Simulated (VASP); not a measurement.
Level of theory: PBE GGA, VASP's PBE PAW potentials (set 64) (plane waves; VASP).

A VASP calculation is set up with these files.

File KPOINTS:
```
Automatic mesh
0
Gamma
4 3 3
0 0 0
```

INCAR:
```
SYSTEM=PI2
PREC=Accurate; ENCUT=400; LREAL=.FALSE.
LASPH=.TRUE.
EDIFF=1E-6; NELM=100; ALGO=Normal
LMAXMIX=4
ISMEAR=0; SIGMA=0.05
GGA=PE
IBRION=2; NSW=60; ISIF=3
EDIFFG=-0.02
LWAVE=.FALSE.; LCHARG=.FALSE.
```

**POSCAR**
```
PI2
1.0
  5.0052870779   0.0961614634  -0.0497329811
  1.2849146297   7.4125415403  -0.0497273889
  2.2328998345   0.9570227997   7.1821655499
P I
2 4
Cartesian
  5.2737762470   1.9557728905   6.8978067150
  3.2493252951   6.5099529129   0.1848984649
  4.0065983963   2.3364303439   4.7870513415
  4.5165031458   6.1292954595   2.2956538384
  1.7796673939   2.4051773427   1.3390710804
  6.7434341482   6.0605484607   5.7436340995
```

POTCAR, in this order: P I (PBE.64 set). Program: vasp_std.

The run wrote:

**OSZICAR**
```
...
DAV:   2    -0.172791412125E+02    0.40878E-03   -0.12368E-03  1049   0.183E-01    0.619E-02
DAV:   3    -0.172789703451E+02    0.17087E-03   -0.39222E-04   909   0.796E-02    0.352E-02
DAV:   4    -0.172789623232E+02    0.80219E-05   -0.17231E-05  1084   0.212E-02    0.321E-02
DAV:   5    -0.172789576887E+02    0.46345E-05   -0.10681E-05   972   0.148E-02    0.458E-03
DAV:   6    -0.172789574845E+02    0.20427E-06   -0.68048E-07   507   0.494E-03
   6 F= -.17278957E+02 E0= -.17278957E+02  d E =-.466758E-03
       N       E                     dE             d eps       ncg     rms          rms(c)
DAV:   1    -0.172852145612E+02   -0.62569E-02   -0.23417E-01   874   0.203E+00    0.385E-01
DAV:   2    -0.172815391333E+02    0.36754E-02   -0.11065E-02  1035   0.547E-01    0.187E-01
DAV:   3    -0.172800156953E+02    0.15234E-02   -0.35111E-03   909   0.238E-01    0.106E-01
DAV:   4    -0.172799494277E+02    0.66268E-04   -0.15486E-04  1077   0.635E-02    0.969E-02
DAV:   5    -0.172799153290E+02    0.34099E-04   -0.95726E-05  1000   0.443E-02    0.137E-02
DAV:   6    -0.172799153146E+02    0.14346E-07   -0.79448E-06  1156   0.148E-02
   7 F= -.17279915E+02 E0= -.17279915E+02  d E =-.142459E-02
       N       E                     dE             d eps       ncg     rms          rms(c)
DAV:   1    -0.173008806792E+02   -0.20965E-01   -0.93080E-01   874   0.404E+00    0.765E-01
DAV:   2    -0.172863020297E+02    0.14579E-01   -0.43936E-02  1035   0.109E+00    0.376E-01
DAV:   3    -0.172802428529E+02    0.60592E-02   -0.13831E-02   909   0.472E-01    0.209E-01
DAV:   4    -0.172799713635E+02    0.27149E-03   -0.62652E-04  1070   0.127E-01    0.194E-01
DAV:   5    -0.172798431737E+02    0.12819E-03   -0.38541E-04  1000   0.889E-02    0.272E-02
DAV:   6    -0.172798450229E+02   -0.18492E-05   -0.31967E-05  1259   0.296E-02    0.223E-02
DAV:   7    -0.172798459640E+02   -0.94107E-06   -0.16808E-06   647   0.784E-03
   8 F= -.17279846E+02 E0= -.17279846E+02  d E =-.135524E-02
       N       E                     dE             d eps       ncg     rms          rms(c)
DAV:   1    -0.172858761700E+02   -0.60311E-02   -0.25185E-01   874   0.211E+00    0.405E-01
DAV:   2    -0.172819133408E+02    0.39628E-02   -0.12006E-02  1021   0.567E-01    0.190E-01
DAV:   3    -0.172803051270E+02    0.16082E-02   -0.37295E-03   909   0.245E-01    0.108E-01
DAV:   4    -0.172802403133E+02    0.64814E-04   -0.16856E-04  1084   0.663E-02    0.966E-02
DAV:   5    -0.172802094935E+02    0.30820E-04   -0.10179E-04   993   0.452E-02    0.145E-02
DAV:   6    -0.172802109373E+02   -0.14439E-05   -0.88522E-06  1222   0.154E-02    0.119E-02
DAV:   7    -0.172802111706E+02   -0.23331E-06   -0.44200E-07   528   0.402E-03
   9 F= -.17280211E+02 E0= -.17280211E+02  d E =-.172044E-02
       N       E                     dE             d eps       ncg     rms          rms(c)
DAV:   1    -0.172821739410E+02   -0.19630E-02   -0.79661E-02   874   0.119E+00    0.206E-01
DAV:   2    -0.172811303673E+02    0.10436E-02   -0.33236E-03   874   0.309E-01    0.967E-02
DAV:   3    -0.172806775401E+02    0.45283E-03   -0.10273E-03   881   0.133E-01    0.548E-02
DAV:   4    -0.172806517452E+02    0.25795E-04   -0.65504E-05  1063   0.408E-02    0.453E-02
DAV:   5    -0.172806400112E+02    0.11734E-04   -0.33356E-05   972   0.260E-02    0.115E-02
DAV:   6    -0.172806401768E+02   -0.16562E-06   -0.19136E-06   654   0.859E-03
  10 F= -.17280640E+02 E0= -.17280640E+02  d E =-.429006E-03
       N       E                     dE             d eps       ncg     rms          rms(c)
DAV:   1    -0.172954005084E+02   -0.14760E-01   -0.71142E-01   874   0.354E+00    0.610E-01
DAV:   2    -0.172860656957E+02    0.93348E-02   -0.29491E-02   874   0.924E-01    0.290E-01
DAV:   3    -0.172820076546E+02    0.40580E-02   -0.91592E-03   881   0.396E-01    0.164E-01
DAV:   4    -0.172817861992E+02    0.22146E-03   -0.58108E-04  1070   0.121E-01    0.136E-01
DAV:   5    -0.172816919161E+02    0.94283E-04   -0.30781E-04   958   0.792E-02    0.337E-02
DAV:   6    -0.172816971541E+02   -0.52380E-05   -0.23307E-05  1374   0.260E-02    0.201E-02
DAV:   7    -0.172816985548E+02   -0.14007E-05   -0.13391E-06   654   0.705E-03    0.115E-02
DAV:   8    -0.172816995598E+02   -0.10050E-05   -0.16170E-06   556   0.693E-03    0.231E-03
DAV:   9    -0.172816997318E+02   -0.17206E-06   -0.32148E-07   444   0.375E-03
  11 F= -.17281700E+02 E0= -.17281700E+02  d E =-.148856E-02
       N       E                     dE             d eps       ncg     rms          rms(c)
DAV:   1    -0.173367729174E+02   -0.55073E-01   -0.28087E+00   874   0.702E+00    0.121E+00
DAV:   2    -0.173002188094E+02    0.36554E-01   -0.11608E-01   874   0.184E+00    0.581E-01
DAV:   3    -0.172841408764E+02    0.16078E-01   -0.35676E-02   874   0.781E-01    0.324E-01
DAV:   4    -0.172832091610E+02    0.93172E-03   -0.23204E-03  1056   0.240E-01    0.272E-01
DAV:   5    -0.172828332314E+02    0.37593E-03   -0.12532E-03   972   0.159E-01    0.654E-02
DAV:   6    -0.172828567639E+02   -0.23532E-04   -0.92601E-05  1367   0.518E-02    0.401E-02
DAV:   7    -0.172828624681E+02   -0.57042E-05   -0.56452E-06   916   0.137E-02    0.238E-02
DAV:   8    -0.172828663557E+02   -0.38876E-05   -0.52353E-06  1063   0.122E-02    0.494E-03
DAV:   9    -0.172828672109E+02   -0.85521E-06   -0.88485E-07   521   0.580E-03
  12 F= -.17282867E+02 E0= -.17282867E+02  d E =-.265604E-02
       N       E                     dE             d eps       ncg     rms          rms(c)
DAV:   1    -0.172888404268E+02   -0.59741E-02   -0.22646E-01   874   0.208E+00    0.367E-01
DAV:   2    -0.172852655850E+02    0.35748E-02   -0.98743E-03  1098   0.541E-01    0.180E-01
DAV:   3    -0.172837687678E+02    0.14968E-02   -0.39051E-03  1084   0.261E-01    0.101E-01
DAV:   4    -0.172836951761E+02    0.73592E-04   -0.25100E-04  1127   0.822E-02    0.828E-02
DAV:   5    -0.172836596275E+02    0.35549E-04   -0.10720E-04  1028   0.484E-02    0.307E-02
DAV:   6    -0.172836623828E+02   -0.27553E-05   -0.11743E-05  1168   0.185E-02    0.110E-02
DAV:   7    -0.172836631033E+02   -0.72055E-06   -0.15877E-06   689   0.766E-03
  13 F= -.17283663E+02 E0= -.17283663E+02  d E =-.795892E-03
       N       E                     dE             d eps       ncg     rms          rms(c)
DAV:   1    -0.172836886405E+02   -0.26258E-04   -0.94054E-04   874   0.134E-01    0.239E-02
DAV:   2    -0.172836733022E+02    0.15338E-04   -0.41126E-05  1084   0.350E-02    0.115E-02
DAV:   3    -0.172836673897E+02    0.59125E-05   -0.16202E-05  1098   0.169E-02    0.656E-03
DAV:   4    -0.172836673189E+02    0.70807E-07   -0.91909E-07   458   0.537E-03
  14 F= -.17283667E+02 E0= -.17283667E+02  d E =-.800108E-03
       N       E                     dE             d eps       ncg     rms          rms(c)
DAV:   1    -0.172836728677E+02   -0.54781E-05   -0.27385E-04   874   0.728E-02    0.121E-02
DAV:   2    -0.172836679700E+02    0.48978E-05   -0.12069E-05  1133   0.188E-02    0.576E-03
DAV:   3    -0.172836661959E+02    0.17741E-05   -0.48828E-06   958   0.925E-03    0.413E-03
DAV:   4    -0.172836662345E+02   -0.38618E-07   -0.28795E-07   437   0.302E-03
  15 F= -.17283666E+02 E0= -.17283666E+02  d E =-.799024E-03
       N       E                     dE             d eps       ncg     rms          rms(c)
DAV:   1    -0.172838155910E+02   -0.14940E-03   -0.64245E-03   874   0.364E-01    0.457E-02
DAV:   2    -0.172837868644E+02    0.28727E-04   -0.26459E-04  1014   0.909E-02    0.239E-02
DAV:   3    -0.172837695273E+02    0.17337E-04   -0.32586E-05  1156   0.296E-02    0.116E-02
DAV:   4    -0.172837655851E+02    0.39422E-05   -0.10098E-05  1014   0.158E-02    0.478E-03
DAV:   5    -0.172837654639E+02    0.12123E-06   -0.87737E-07   486   0.518E-03
  16 F= -.17283765E+02 E0= -.17283765E+02  d E =-.992294E-04
```

File OUTCAR:
```
------------------------ aborting loop because EDIFF is reached ----------------------------------------
  FORCE on cell =-STRESS in cart. coord.  units (eV):
  Direction    XX          YY          ZZ          XY          YZ          ZX
  --------------------------------------------------------------------------------------
  Total        0.0084656     -0.0122070     -0.0417155     -0.0232695      0.0029437     -0.0002673
  in kB        0.0479063     -0.0690786     -0.2360659     -0.1316808      0.0166580     -0.0015125
  external PRESSURE =      -0.0857461 kB  Pullay stress =       0.0000000 kB
  volume of cell :      283.12
      direct lattice vectors                 reciprocal lattice vectors
     5.198612337  0.129414123 -0.092174803     0.192251633 -0.035536968 -0.055951022
     1.380657242  7.592829196 -0.078506531    -0.003589803  0.132181447 -0.016879346
     2.263714590  0.975622091  7.158621298     0.002436074  0.000992020  0.138786164
 POSITION                                       TOTAL-FORCE (eV/Angst)
 -----------------------------------------------------------------------------------
      5.40184      1.99597      6.85701         0.001157     -0.014559      0.005568
      3.44115      6.70190      0.13093        -0.001157      0.014559     -0.005568
      4.13633      2.39090      4.75032        -0.005034     -0.000222     -0.004903
      4.70666      6.30696      2.23762         0.005034      0.000222      0.004903
      1.88095      2.41396      1.33445         0.001366     -0.007890      0.005998
      6.96204      6.28391      5.65349        -0.001366      0.007890     -0.005998
 -----------------------------------------------------------------------------------
    total drift:                                0.000000     -0.000000      0.000000
  FREE ENERGIE OF THE ION-ELECTRON SYSTEM (eV)
  ---------------------------------------------------
  free  energy   TOTEN  =       -17.2837654639 eV

  energy  without entropy=      -17.2837654639  energy(sigma->0) =      -17.28376546

 reached required accuracy - stopping structural energy minimisation
```
(Selected blocks of OUTCAR.)

CONTCAR:
```
PI2
   1.00000000000000
     5.1986123368311024    0.1294141227226038   -0.0921748034615644
     1.3806572421963041    7.5928291956228264   -0.0785065314017933
     2.2637145904966922    0.9756220912194871    7.1586212978130188
  P               I
     2     4
Direct
     0.5839245337934253    0.1286968828362966    0.9667973011208536
     0.4160754662065744    0.8713031171637032    0.0332026988791461
     0.4444653348297427    0.2210020649230822    0.6717262814834294
     0.5555346651702571    0.7789979350769178    0.3282737185165705
     0.2011670228425436    0.2898034359051209    0.1921794953303758
     0.7988329771574564    0.7101965640948792    0.8078205046696243
```

Energy and stress use the plane-wave basis of the starting cell. Without a dispersion term in the relaxation, distances and binding between the weakly bound layers, chains or molecules are unreliable, and so is what depends on them.

The structure comes from a measured PI2 entry of the Crystallography Open Database, whose conditions weren't checked. This run relaxes it. Symmetry was kept, so distortions that lower it aren't found. The start is the result of an earlier pass.
